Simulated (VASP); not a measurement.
VASP input:

### KPOINTS
```
Automatic mesh
0
Gamma
12 12 12
0 0 0
```

INCAR:
```
SYSTEM = Ir
PREC = Accurate
ENCUT = 400
EDIFF = 1E-6
NELM = 40
ALGO = Normal
LREAL = .FALSE.
LASPH = .TRUE.
ISMEAR = 1
SIGMA = 0.1
GGA = PE
LMAXMIX = 6
LWAVE = .FALSE.
LCHARG = .FALSE.
ISIF = 2
```

File POSCAR:
```
Ir
1
    0.0000000000     1.9200000000     1.9200000000
    1.9200000000     0.0000000000     1.9200000000
    1.9200000000     1.9200000000     0.0000000000
Ir
2
Direct
  0.0000000000   0.0000000000   0.0000000000
  0.0500000000   0.0500000000   0.0500000000
```

POTCAR, in this order: Ir (PBE.64 set). Program: vasp_std.

The run wrote:

**standard output**
```
 POSCAR found type information on POSCAR Ir
 POSCAR found :  1 types and       2 ions
 Reading from existing POTCAR
 Reading from existing POTCAR
 LDA part: xc-table for (Slater+PW92), standard interpolation

 -----------------------------------------------------------------------------
|                                                                             |
|           W    W    AA    RRRRR   N    N  II  N    N   GGGG   !!!           |
|           W    W   A  A   R    R  NN   N  II  NN   N  G    G  !!!           |
|           W    W  A    A  R    R  N N  N  II  N N  N  G       !!!           |
|           W WW W  AAAAAA  RRRRR   N  N N  II  N  N N  G  GGG   !            |
|           WW  WW  A    A  R   R   N   NN  II  N   NN  G    G                |
|           W    W  A    A  R    R  N    N  II  N    N   GGGG   !!!           |
|                                                                             |
|     The distance between some ions is very small. Please check the          |
|     nearest-neighbor list in the OUTCAR file.                               |
|     I HOPE YOU KNOW WHAT YOU ARE DOING!                                     |
|                                                                             |
 -----------------------------------------------------------------------------

 POSCAR, INCAR and KPOINTS ok, starting setup
 WAVECAR not read

 -----------------------------------------------------------------------------
|                                                                             |
|     EEEEEEE  RRRRRR   RRRRRR   OOOOOOO  RRRRRR      ###     ###     ###     |
|     E        R     R  R     R  O     O  R     R     ###     ###     ###     |
|     E        R     R  R     R  O     O  R     R     ###     ###     ###     |
|     EEEEE    RRRRRR   RRRRRR   O     O  RRRRRR       #       #       #      |
|     E        R   R    R   R    O     O  R   R                               |
|     E        R    R   R    R   O     O  R    R      ###     ###     ###     |
|     EEEEEEE  R     R  R     R  OOOOOOO  R     R     ###     ###     ###     |
|                                                                             |
|     Orbital orthonormalization failed in the inversion of matrix            |
|     LAPACK: Routine ZPOTRF failed! kpoint: 150 spin: 1                      |
|                                                                             |
|     Possible solutions for this issue are:                                  |
|     - Please check whether the atoms are too close to each other.           |
|     - Decreasing POTIM might help during relaxations or MDs.                |
|     - Deleting CHGCAR or WAVECAR if incompatible with the structure.        |
|     - Try calculating without symmetrizing (ISYM = 0 or ISYM = -1).         |
|                                                                             |
|       ---->  I REFUSE TO CONTINUE WITH THIS SICK JOB ... BYE!!! <----       |
|                                                                             |
 -----------------------------------------------------------------------------
```

### Question
From input and log, find the fault in this run and mend it.

### Answer
The cause: one atom is typed twice, on or next to the same site. VASP stops with an error: Orbital orthonormalization failed in the inversion of matrix LAPACK: Routine ZPOTRF failed! kpoint: 150 spin: 1 Possible solutions for this issue are: - Please check whether the atoms are too close to each other. - Decreasing POTIM might help during relaxations or MDs. - Deleting CHGCAR or WAVECAR if incompatible with the structure. - Try calculating without symmetrizing (ISYM = 0 or ISYM = -1). ----> I REFUSE TO CONTINUE WITH THIS SICK JOB ... BYE!!! <---- To mend it, correct POSCAR.
### POSCAR
```
Ir
1
    0.0000000000     1.9200000000     1.9200000000
    1.9200000000     0.0000000000     1.9200000000
    1.9200000000     1.9200000000     0.0000000000
Ir
1
Direct
  0.0000000000   0.0000000000   0.0000000000
```
The mended run (PBE GGA, plane waves, VASP's PBE PAW potentials (set 64)) converges, and its OSZICAR ends with
```
   1 F= -.88575034E+01 E0= -.88577753E+01  d E =0.815636E-03
```

The compound is Ir in the fcc structure. The cell was not relaxed at this level.
